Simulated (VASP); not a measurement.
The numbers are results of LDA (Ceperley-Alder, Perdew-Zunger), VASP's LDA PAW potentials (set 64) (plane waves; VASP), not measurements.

VASP ran on this input.

**KPOINTS**
```
Regular mesh
0
G
 11 11 9
```

**POSCAR**
```
ZrB2
1
    1.5493798605    -2.6836051167     0.0000000000
    1.5493798605     2.6836051167     0.0000000000
   -0.0000000000     0.0000000000     3.4463675928
Zr B
1 2
Direct
  0.0000000000   0.0000000000   0.0000000000
  0.3333330000   0.6666670000   0.5000000000
  0.6666670000   0.3333330000   0.5000000000
```

### INCAR
```
# general
SYSTEM  = ZrB2
PREC    = Accurate
ENCUT   = 620   # plane-wave cut-off (eV)
LREAL   = .False.   # projection in real space or not
LASPH   = .True.

# electronic loop
EDIFF   = 1E-6   # SCF stop (eV)
NELM    = 100   # most electronic steps
ALGO    = Normal   # blocked Davidson
LMAXMIX = 4   # l cut-off of mixed one-centre charges

# smearing
ISMEAR  = 1   # Methfessel-Paxton
SIGMA   = 0.1   # width (eV)

# ions
IBRION  = 2   # conjugate gradients
NSW     = 40
ISIF    = 3   # ions, shape and volume
EDIFFG  = -0.02
PSTRESS = 100   # kbar

# output
LWAVE   = .False.
LCHARG  = .False.
```

POTCAR, in this order: Zr_sv B (LDA.64 set). Program: vasp_std.

The run wrote:

OSZICAR:
```
       N       E                     dE             d eps       ncg     rms          rms(c)
DAV:   1     0.127200902084E+03    0.12720E+03   -0.11256E+04  2080   0.161E+03
DAV:   2    -0.234916522087E+02   -0.15069E+03   -0.14521E+03  2436   0.368E+02
DAV:   3    -0.301899108618E+02   -0.66983E+01   -0.64954E+01  3288   0.670E+01
DAV:   4    -0.303539676668E+02   -0.16406E+00   -0.16399E+00  2658   0.973E+00
DAV:   5    -0.303575881820E+02   -0.36205E-02   -0.36204E-02  3141   0.117E+00    0.252E+01
DAV:   6    -0.275091151531E+02    0.28485E+01   -0.80876E+00  2504   0.210E+01    0.105E+01
DAV:   7    -0.274591473480E+02    0.49968E-01   -0.96244E-01  3190   0.658E+00    0.367E+00
DAV:   8    -0.274585302130E+02    0.61714E-03   -0.12598E-01  2480   0.346E+00    0.815E-01
DAV:   9    -0.274545759806E+02    0.39542E-02   -0.20660E-02  2578   0.126E+00    0.131E-01
DAV:  10    -0.274544946086E+02    0.81372E-04   -0.84134E-04  2665   0.267E-01    0.474E-02
DAV:  11    -0.274544990240E+02   -0.44154E-05   -0.24991E-05  2748   0.546E-02    0.186E-02
DAV:  12    -0.274544976235E+02    0.14005E-05   -0.37579E-06  2457   0.219E-02    0.310E-03
DAV:  13    -0.274544975121E+02    0.11139E-06   -0.76774E-07  1380   0.842E-03
   1 F= -.25665715E+02 E0= -.25665709E+02  d E =-.256657E+02
```

**OUTCAR**
```
------------------------ aborting loop because EDIFF is reached ----------------------------------------
  FORCE on cell =-STRESS in cart. coord.  units (eV):
  Direction    XX          YY          ZZ          XY          YZ          ZX
  --------------------------------------------------------------------------------------
  Total        1.7985030      1.7985036      1.8006088      0.0000000      0.0000000     -0.0000000
  in kB      100.5434160    100.5434519    100.6611405      0.0000000      0.0000000     -0.0000000
  external PRESSURE =       0.5826695 kB  Pullay stress =     100.0000000 kB
  volume of cell :       28.66
      direct lattice vectors                 reciprocal lattice vectors
     1.549379860 -2.683605117  0.000000000     0.322709758 -0.186316533  0.000000000
     1.549379860  2.683605117  0.000000000     0.322709758  0.186316533  0.000000000
     0.000000000  0.000000000  3.446367593     0.000000000  0.000000000  0.290160574
 POSITION                                       TOTAL-FORCE (eV/Angst)
 -----------------------------------------------------------------------------------
      0.00000      0.00000      0.00000         0.000000     -0.000000     -0.000000
      1.54938      0.89454      1.72318        -0.000000      0.000000     -0.000000
      1.54938     -0.89454      1.72318         0.000000     -0.000000      0.000000
 -----------------------------------------------------------------------------------
    total drift:                                0.000000      0.000000      0.000000
  FREE ENERGIE OF THE ION-ELECTRON SYSTEM (eV)
  ---------------------------------------------------
  free  energy   TOTEN  =       -27.4544975121 eV

  energy  without entropy=      -27.4544791879  energy(sigma->0) =      -27.45449140
  enthalpy is  TOTEN    =       -25.6657150474 eV   P V=        1.7887824647

 reached required accuracy - stopping structural energy minimisation
```
(Selected blocks of OUTCAR.)

File OUTCAR:
```
 val. band max:       11.0755927329   @ k =   0.0000   0.0000   0.2222

 cond. band min:      11.2167494904   @ k =   0.2727   0.1818   0.0000


 Fermi energy:        11.1914051214

 k-point     1 :       0.0000    0.0000    0.0000
  band No.  band energies     occupation
      1     -36.8602      2.00000
      2     -15.2461      2.00000
      3     -14.5668      2.00000
      4     -14.5668      2.00000
      5      -1.6033      2.00000
      6       8.4854      2.00000
      7       8.4855      2.00000
      8       8.5176      2.00000
      9       9.0377      2.00000
     10      14.9657      0.00000
     11      14.9657      0.00000
     12      15.7906      0.00000
     13      15.7907      0.00000

 k-point     2 :       0.0909    0.0000    0.0000
  band No.  band energies     occupation
      1     -36.8477      2.00000
      2     -15.2282      2.00000
      3     -14.6702      2.00000
      4     -14.5889      2.00000
      5      -1.4265      2.00000
      6       8.0243      2.00000
      7       8.5033      2.00000
      8       8.6883      2.00000
      9       8.8172      2.00000
     10      14.7872      0.00000
     11      14.8511      0.00000
     12      15.1649      0.00000
     13      15.2562      0.00000

 k-point     3 :       0.1818    0.0000    0.0000
  band No.  band energies     occupation
      1     -36.8142      2.00000
      2     -15.1801      2.00000
      3     -14.9391      2.00000
      4     -14.6478      2.00000
      5      -0.9260      2.00000
      6       6.9591      2.00000
      7       8.3184      2.00000
      8       8.5042      2.00000
      9       9.0404      2.00000
     10      13.7640      0.00000
     11      14.5635      0.00000
     12      14.8291      0.00000
     13      15.5587      0.00000

 k-point     4 :       0.2727    0.0000    0.0000
  band No.  band energies     occupation
      1     -36.7698      2.00000
      2     -15.2746      2.00000
      3     -15.1163      2.00000
...
```

The compound is ZrB2 in the AlB2 type structure. It is a metal: the band edges printed above are taken only at the points of the k-mesh, which misses the band crossings, so the space between them is no real gap. It was relaxed first under an external pressure of 10 GPa.
